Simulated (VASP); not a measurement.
Computed with PBEsol GGA, VASP's PBE PAW potentials (set 64) (plane waves; VASP).

VASP ran on this input.

### KPOINTS
```
Automatic mesh
0
Gamma
9 9 9
0 0 0
```

INCAR:
```
SYSTEM  =  ZrGe2
PREC  =  Accurate; ENCUT  =  400; LREAL  =  F
LASPH  =  T
EDIFF  =  1E-7; NELM  =  100; ALGO  =  Normal
LMAXMIX  =  4
ISMEAR  =  -5
GGA  =  PS
ISIF  =  2
LWAVE  =  F; LCHARG  =  T; LORBIT  =  11
NEDOS  =  601
LEFG  =  T
```

**POSCAR**
```
ZrGe2
1
    1.8942578032    -7.4563252559    -0.0000000000
    1.8942578032     7.4563252559     0.0000000000
    0.0000000000    -0.0000000000     3.7669382058
Ge Zr
4 2
Direct
  0.9405269147   0.0594730853   0.2500000000
  0.0594730853   0.9405269147   0.7500000000
  0.2498879665   0.7501120335   0.2500000000
  0.7501120335   0.2498879665   0.7500000000
  0.6046708814   0.3953291186   0.2500000000
  0.3953291186   0.6046708814   0.7500000000
```

POTCAR, in this order: Ge_d Zr_sv (PBE.64 set). Program: vasp_std.

Output of the run:

### OSZICAR
```
       N       E                     dE             d eps       ncg     rms          rms(c)
DAV:   1     0.922970681169E+03    0.92297E+03   -0.31923E+04 15472   0.376E+03
DAV:   2     0.136835076155E+03   -0.78614E+03   -0.75576E+03 12160   0.977E+02
DAV:   3    -0.266048498456E+02   -0.16344E+03   -0.15822E+03 13840   0.250E+02
DAV:   4    -0.429318728009E+02   -0.16327E+02   -0.16130E+02 17888   0.794E+01
DAV:   5    -0.437745263025E+02   -0.84265E+00   -0.84079E+00 17304   0.159E+01    0.214E+01
DAV:   6    -0.421908146330E+02    0.15837E+01   -0.47801E+00 20152   0.181E+01    0.798E+00
DAV:   7    -0.421016988876E+02    0.89116E-01   -0.97045E-01 15976   0.663E+00    0.286E+00
DAV:   8    -0.420862004745E+02    0.15498E-01   -0.88899E-02 16448   0.397E+00    0.533E-01
DAV:   9    -0.420857307463E+02    0.46973E-03   -0.15222E-02 16680   0.140E+00    0.194E-01
DAV:  10    -0.420858324701E+02   -0.10172E-03   -0.23902E-03 16288   0.649E-01    0.602E-02
DAV:  11    -0.420857930663E+02    0.39404E-04   -0.22892E-04 15728   0.255E-01    0.212E-02
DAV:  12    -0.420857941552E+02   -0.10889E-05   -0.61879E-05 17672   0.808E-02    0.552E-03
DAV:  13    -0.420857964357E+02   -0.22805E-05   -0.56681E-06 16376   0.283E-02    0.334E-03
DAV:  14    -0.420857976647E+02   -0.12290E-05   -0.10286E-06 12384   0.116E-02    0.776E-04
DAV:  15    -0.420857976076E+02    0.57187E-07   -0.13298E-07  9224   0.511E-03
   1 F= -.42085798E+02 E0= -.42085798E+02  d E =0.000000E+00
```

**OUTCAR**
```
------------------------ aborting loop because EDIFF is reached ----------------------------------------
  FORCE on cell =-STRESS in cart. coord.  units (eV):
  Direction    XX          YY          ZZ          XY          YZ          ZX
  --------------------------------------------------------------------------------------
  Total       -0.0210496      0.0291583      0.0055622      0.0000000      0.0000000      0.0000000
  in kB       -0.3169364      0.4390258      0.0837477      0.0000000      0.0000000      0.0000000
  external PRESSURE =       0.0686124 kB  Pullay stress =       0.0000000 kB
  volume of cell :      106.41
      direct lattice vectors                 reciprocal lattice vectors
     1.894257803 -7.456325256  0.000000000     0.263955624 -0.067057161  0.000000000
     1.894257803  7.456325256  0.000000000     0.263955624  0.067057161  0.000000000
     0.000000000  0.000000000  3.766938206     0.000000000  0.000000000  0.265467588
  FREE ENERGIE OF THE ION-ELECTRON SYSTEM (eV)
  ---------------------------------------------------
  free  energy   TOTEN  =       -42.0857976076 eV

  energy  without entropy=      -42.0857976076  energy(sigma->0) =      -42.08579761

 total charge

# of ion       s       p       d       tot
------------------------------------------
    1        1.155   1.274  10.040  12.469
    2        1.155   1.274  10.040  12.469
    3        1.146   1.206  10.038  12.390
    4        1.146   1.206  10.038  12.390
    5        2.145   5.972   1.757   9.875
    6        2.145   5.972   1.757   9.875
--------------------------------------------------
tot          8.894  16.903  43.671  69.469

 Electric field gradients after diagonalization (V/A^2)
 (convention: |V_zz| > |V_xx| > |V_yy|)
----------------------------------------------------------------------
 ion       V_xx      V_yy      V_zz     asymmetry (V_yy - V_xx)/ V_zz
----------------------------------------------------------------------
   1     -91.539   -34.561   126.101       0.452
   2     -91.539   -34.561   126.101       0.452
   3      55.669    53.754  -109.423       0.017
   4      55.669    53.754  -109.423       0.017
   5       5.308     4.715   -10.023       0.059
   6       5.308     4.715   -10.023       0.059
```
(Selected blocks of OUTCAR.)

For a metal the tetrahedron method with Blöchl corrections gives inexact stress and forces.

The structure was generated: ZrGe2 was put into the C49 type (Cmcm), which need not be its known phase. It was relaxed first.
